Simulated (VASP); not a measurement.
# CuAs in VASP: further runs

Runs on CuAs. Level: PBEsol. Tasks: single point.

Program: VASP 6.6.1. These are calculated values, not measurements. Logs are shortened: lines on timing, memory, paths and dates and some standing lists are left out, and cuts for length are marked.

**1. The cell of the first run**

Symmetry: F-43m, No. 216, cubic system. Conventional cell: a = 5.288 Å, b = 5.288 Å, c = 5.288 Å, α = 90.00°, β = 90.00°, γ = 90.00°. Cu (site symmetry -43m) has 4 As at 2.29 Å within 3.0 Å. Within 3.0 Å of As (site symmetry -43m) lie 4 Cu at 2.29 Å.

**2. Single point, PBEsol (18.48 Å³/atom)**

Contents of INCAR:

```
PREC = Accurate ; ENCUT = 520
EDIFF = 1E-7 ; ISMEAR = 0
SIGMA = 0.05 ; LREAL = False
LASPH = True ; NELM = 100
ALGO = Normal ; ISIF = 2
LWAVE = False ; LCHARG = False
GGA = PS ; NBANDS = 15
```

Contents of KPOINTS:

```
regular mesh
0
Gamma
  12 12 12
```

Contents of POSCAR:

```
CuAs
1.0
    0.0000000000      2.6440419479      2.6440419479
    2.6440419479      0.0000000000      2.6440419479
    2.6440419479      2.6440419479      0.0000000000
Cu As
1 1
Direct
    0.0000000000      0.0000000000      0.0000000000
    0.2500000000      0.2500000000      0.2500000000
```

Potentials or basis: VASP PAW PBE potentials, release 64 (Cu, As).

Run with:

```console
cat potpaw_PBE.64/Cu/POTCAR potpaw_PBE.64/As/POTCAR > POTCAR
mpirun -np 1 vasp_std > vasp.out
```

OUTCAR:

```text
PREC = Accurate
   ENCUT = 520
   EDIFF = 1E-7
   ISMEAR = 0
   LREAL = False
   LASPH = True
   NELM = 100
   ISIF = 2
   GGA = PS

 ion  position               nearest neighbor table
   1  0.000  0.000  0.000-   2 2.29   2 2.29   2 2.29   2 2.29
   2  0.250  0.250  0.250-   1 2.29   1 2.29   1 2.29   1 2.29

  LATTYP: Found a face centered cubic cell.
 ALAT       =     5.2880838958

  Lattice vectors:

 A1 = (   0.0000000000,   2.6440419479,   2.6440419479)
 A2 = (   2.6440419479,   0.0000000000,   2.6440419479)
 A3 = (   2.6440419479,   2.6440419479,   0.0000000000)

Analysis of symmetry for initial positions (statically):
=====================================================================
 Subroutine PRICEL returns:
 Original cell was already a primitive cell.

 Routine SETGRP: Setting up the symmetry group for a
 face centered cubic supercell.

 Subroutine GETGRP returns: Found 24 space group operations
 (whereof 24 operations were pure point group operations)
 out of a pool of 48 trial point group operations.

The static configuration has the point symmetry T_d .

Analysis of symmetry for dynamics (positions and initial velocities):
=====================================================================
 Subroutine PRICEL returns:
 Original cell was already a primitive cell.

 Routine SETGRP: Setting up the symmetry group for a
 face centered cubic supercell.

 Subroutine GETGRP returns: Found 24 space group operations
 (whereof 24 operations were pure point group operations)
 out of a pool of 48 trial point group operations.

The dynamic configuration has the point symmetry T_d .

 Subroutine INISYM returns: Found 24 space group operations
 (whereof 24 operations are pure point group operations),
 and found     1 'primitive' translations

----------------------------------------------------------------------------------------

                                     Primitive cell

  volume of cell :      36.9688

  direct lattice vectors                    reciprocal lattice vectors
     0.000000000  2.644041948  2.644041948    -0.189104413  0.189104413  0.189104413
     2.644041948  0.000000000  2.644041948     0.189104413 -0.189104413  0.189104413
     2.644041948  2.644041948  0.000000000     0.189104413  0.189104413 -0.189104413

  length of vectors
     3.739239982  3.739239982  3.739239982     0.327538451  0.327538451  0.327538451

  position of ions in fractional coordinates (direct lattice)
     0.000000000  0.000000000  0.000000000
     0.250000000  0.250000000  0.250000000

  ion indices of the primitive-cell ions
   primitive index   ion index
                 1           1
                 2           2

----------------------------------------------------------------------------------------

 KPOINTS: regular mesh

Automatic generation of k-mesh.
 Grid dimensions read from file:
 generate k-points for:   12   12   12

 Generating k-lattice:

  Cartesian coordinates                     Fractional coordinates (reciprocal lattice)
    -0.015758701  0.015758701  0.015758701     0.083333333  0.000000000  0.000000000
     0.015758701 -0.015758701  0.015758701     0.000000000  0.083333333  0.000000000
     0.015758701  0.015758701 -0.015758701     0.000000000  0.000000000  0.083333333

  Length of vectors
     0.027294871  0.027294871  0.027294871

  Shift w.r.t. Gamma in fractional coordinates (k-lattice)
     0.000000000  0.000000000  0.000000000

 Subroutine IBZKPT returns following result:
 ===========================================

 Found     72 irreducible k-points:

 Following reciprocal coordinates:
            Coordinates               Weight
  0.000000  0.000000  0.000000      1.000000
  0.083333  0.000000  0.000000      8.000000
  0.166667  0.000000  0.000000      8.000000
  0.250000  0.000000  0.000000      8.000000
  0.333333  0.000000  0.000000      8.000000
  0.416667  0.000000  0.000000      8.000000
[... 16 lines left out ...]
  0.500000  0.166667  0.000000     24.000000
 -0.416667  0.166667  0.000000     24.000000
 [... further k-points ...]
   k-points           NKPTS =     72   k-points in BZ     NKDIM =     72   number of bands    NBANDS=     15
   number of dos      NEDOS =    301   number of ions     NIONS =      2
   total plane-waves  NPLWV =  21952
   dimension x,y,z NGX =    28 NGY =   28 NGZ =   28
   dimension x,y,z NGXF=    56 NGYF=   56 NGZF=   56
   ions per type =               1   1
   NGX,Y,Z   is equivalent  to a cutoff of  12.45, 12.45, 12.45 a.u.
   NGXF,Y,Z  is equivalent  to a cutoff of  24.90, 24.90, 24.90 a.u.
 SYSTEM =  unknown system
   PREC   = accura    normal or accurate (medium, high low for compatibility)
   ISTART =      0    job   : 0-new  1-cont  2-samecut
   ICHARG =      2    charge: 1-file 2-atom 10-const
   ISPIN  =      1    spin polarized calculation?
   LNONCOLLINEAR =      F non collinear calculations
   LSORBIT =      F    spin-orbit coupling
   LASPH  =      T    aspherical Exc in radial PAW
   ENCUT  =  520.0 eV  38.22 Ry    6.18 a.u.   6.95  6.95  6.95*2*pi/ulx,y,z
   NELM   =    100;   NELMIN=  2; NELMDL= -5     # of ELM steps
   EDIFF  = 0.1E-06   stopping-criterion for ELM
   LREAL  =      F    real-space projection
   EDIFFG = 0.1E-05   stopping-criterion for IOM
   NSW    =      0    number of steps for IOM
   IBRION =     -1    ionic relax: 0-MD 1-quasi-New 2-CG
   NFREE  =      0    steps in history (QN), initial steepest desc. (CG)
   ISIF   =      2    stress and relaxation
   ISYM   =      2    0-nonsym 1-usesym 2-fastsym
   POTIM  = 0.5000    time-step for ionic-motion
   TEBEG  =    0.0;   TEEND  =   0.0 temperature during run
   PSTRESS=    0.0 pullay stress
   NELECT =      16.0000    total number of electrons
   NUPDOWN=      -1.0000    fix difference up-down
   EMIN   =  10.00;   EMAX   =-10.00  energy-range for DOS
   EFERMI =   0.00;   METHOD = LEGACY
   ISMEAR =     0;   SIGMA  =   0.05  broadening in eV -4-tet -1-fermi 0-gaus
   EFERMI_NEDOS =   21; number of points for ismear=-14 and -15
   IALGO  =     38    algorithm
   IMIX   =      4    mixing-type and parameters
     AMIX     =   0.40;   BMIX     =  1.00
     AMIX_MAG =   1.60;   BMIX_MAG =  1.00
  volume/ion in A,a.u.               =      18.48       124.74
  Fermi-wavevector in a.u.,A,eV,Ry     =   1.238330  2.340105 20.864015  1.533462
  Thomas-Fermi vector in A             =   2.372860
   LORBIT       =      0    0 simple, 1 ext, 2 COOP (PROOUT), +10 PAW based schemes
   GGA     = PS    functional components
   LHFCALC =     F    Hartree Fock is set to
   AEXX    =    0.0000 exact exchange contribution
   IVDW    =     0    specifies the selected vdW correction
   LEPSILON=     F    determine dielectric tensor
   LRPA    =     F    only Hartree local field effects (RPA)
 non-spin polarized calculation
 Gauss-broadening in eV      SIGMA  =   0.05
  energy-cutoff  :      520.00
  volume of cell :       36.97
 maximum number of plane-waves:      1018
   NGX = 13   NGY = 13   NGZ = 13

 number of electron      16.0000015 magnetization

 Free energy of the ion-electron system (eV)
  ---------------------------------------------------
  ext. energy  EPLUGINS =         0.00000000
  ---------------------------------------------------
  free energy    TOTEN  =        -8.70957331 eV

  energy without entropy =       -8.70855892  energy(sigma->0) =       -8.70906612

 E-fermi :   4.3620     XC(G=0): -10.4765

 val. band max:        4.3192987895   @ k =   0.5000   0.1667   0.0833
 cond. band min:       4.3870693129   @ k =   0.3333   0.2500   0.0000
 fundamental gap:      0.0677705233
 Fermi energy:         4.3620425086

 k-point     1 :       0.0000    0.0000    0.0000
  band No.  band energies     occupation
      1      -8.1427      2.00000
      2       0.0702      2.00000
      3       0.0702      2.00000
      4       0.0702      2.00000
      5       1.0400      2.00000
      6       1.0400      2.00000
      7       7.1266      0.00000
      8       7.1266      0.00000
      9       7.1266      0.00000
     10       9.0724      0.00000
     11      11.3429      0.00000
     12      11.3429      0.00000
     13      11.3429      0.00000
     14      16.1566      0.00000
     15      17.5620      0.00000

 k-point     2 :       0.0833    0.0000    0.0000
  band No.  band energies     occupation
      1      -8.0631      2.00000
      2       0.0283      2.00000
      3       0.0862      2.00000
      4       0.0862      2.00000
      5       1.0358      2.00000
      6       1.0358      2.00000
      7       6.2426      0.00000
      8       6.9784      0.00000
      9       6.9784      0.00000
     10       9.5652      0.00000
     11      11.5088      0.00000
     12      11.5452      0.00000
     13      11.5452      0.00000
     14      16.5787      0.00000
     15      16.7290      0.00000

 k-point     3 :       0.1667    0.0000    0.0000
  band No.  band energies     occupation
      1      -7.8327      2.00000
      2      -0.0922      2.00000
      3       0.1279      2.00000
      4       0.1279      2.00000
      5       1.0285      2.00000
      6       1.0285      2.00000
      7       4.7647      0.00000
      8       6.6267      0.00000
      9       6.6267      0.00000
     10       9.7741      0.00000
     11      11.9701      0.00000
     12      11.9701      0.00000
     13      12.3172      0.00000
     14      16.0524      0.00000
     15      16.0524      0.00000
[... 343 lines left out ...]
 k-point    23 :       0.5000    0.1667    0.0000
  band No.  band energies     occupation
      1      -6.4483      2.00000
      2      -0.6967      2.00000
      3       0.1947      2.00000
      4       0.3366      2.00000
      5       1.0637      2.00000
      6       1.0979      2.00000
      7       1.4029      2.00000
      8       4.1556      2.00000
      9       4.8765      0.00000
     10       9.9270      0.00000
     11      11.8894      0.00000
     12      13.2362      0.00000
     13      14.6340      0.00000
     14      17.1256      0.00000
     15      19.5835      0.00000

 k-point    24 :      -0.4167    0.1667    0.0000
  band No.  band energies     occupation
      1      -6.4074      2.00000
      2      -0.6758      2.00000
      3       0.1460      2.00000
      4       0.3333      2.00000
      5       1.0569      2.00000
      6       1.0600      2.00000
      7       1.3815      2.00000
      8       3.8978      2.00000
      9       5.1077      0.00000
     10      10.0839      0.00000
     11      11.8270      0.00000
     12      12.9800      0.00000
     13      15.5650      0.00000
     14      17.2946      0.00000
     15      17.9442      0.00000

 [... further k-points ...]
[... 5 lines left out ...]
  --------------------------------------------------------------------------------------
  -------------------------------------------------------------------------------------
  Total        0.9655043      0.9655043      0.9655043      0.0000000     -0.0000000     -0.0000000
  in kB       41.8436703     41.8436703     41.8436703      0.0000000     -0.0000000     -0.0000000
  external PRESSURE =      41.8436703 kB  Pullay stress =       0.0000000 kB

 VOLUME and BASIS-vectors are now :
 -----------------------------------------------------------------------------
  energy-cutoff  :      520.00
  volume of cell :       36.97
      direct lattice vectors                 reciprocal lattice vectors
     0.000000000  2.644041948  2.644041948    -0.189104413  0.189104413  0.189104413
     2.644041948  0.000000000  2.644041948     0.189104413 -0.189104413  0.189104413
     2.644041948  2.644041948  0.000000000     0.189104413  0.189104413 -0.189104413

 POSITION                                       TOTAL-FORCE (eV/Angst)
 -----------------------------------------------------------------------------------
      0.00000      0.00000      0.00000        -0.000000     -0.000000     -0.000000
      1.32202      1.32202      1.32202         0.000000      0.000000      0.000000
 -----------------------------------------------------------------------------------
    total drift:                                0.000002      0.000002      0.000002

  FREE ENERGIE OF THE ION-ELECTRON SYSTEM (eV)
  ---------------------------------------------------
  free  energy   TOTEN  =        -8.7095733131 eV

  energy  without entropy=       -8.7085589231  energy(sigma->0) =       -8.70906612
```

Run time: 43 s. Hardware: 1 thread of Intel Xeon Platinum 8259CL at 2.50GHz (Skylake/Cascade Lake), shared host; peak memory 0.18 GiB.

Results:

* Free energy: -8.7096 eV
* Pressure: 4.2 GPa
* Band gap on the k mesh: zero (bands 8 and 9 overlap by 4.13 eV)

Levels at points of the mesh, in eV from the Fermi level:
```csv
k point,band 4,band 5,band 6,band 7,band 8,band 9,band 10,band 11,band 12,band 13
"(0.00, 0.00, 0.00)",-4.29,-3.32,-3.32,2.76,2.76,2.76,4.71,6.98,6.98,6.98
"(0.50, 0.00, 0.00)",-4.11,-3.27,-3.27,-3.08,1.19,1.19,4.90,7.57,7.57,9.84
"(0.50, 0.50, 0.00)",-3.68,-3.27,-3.19,-2.74,-1.09,-1.09,3.84,4.72,14.80,14.80
```

Caveat: the cell stands under pressure; the PAW data sets were made with another functional, which shifts forces and pressure a little.

(Part 1 of 4 ends here.)
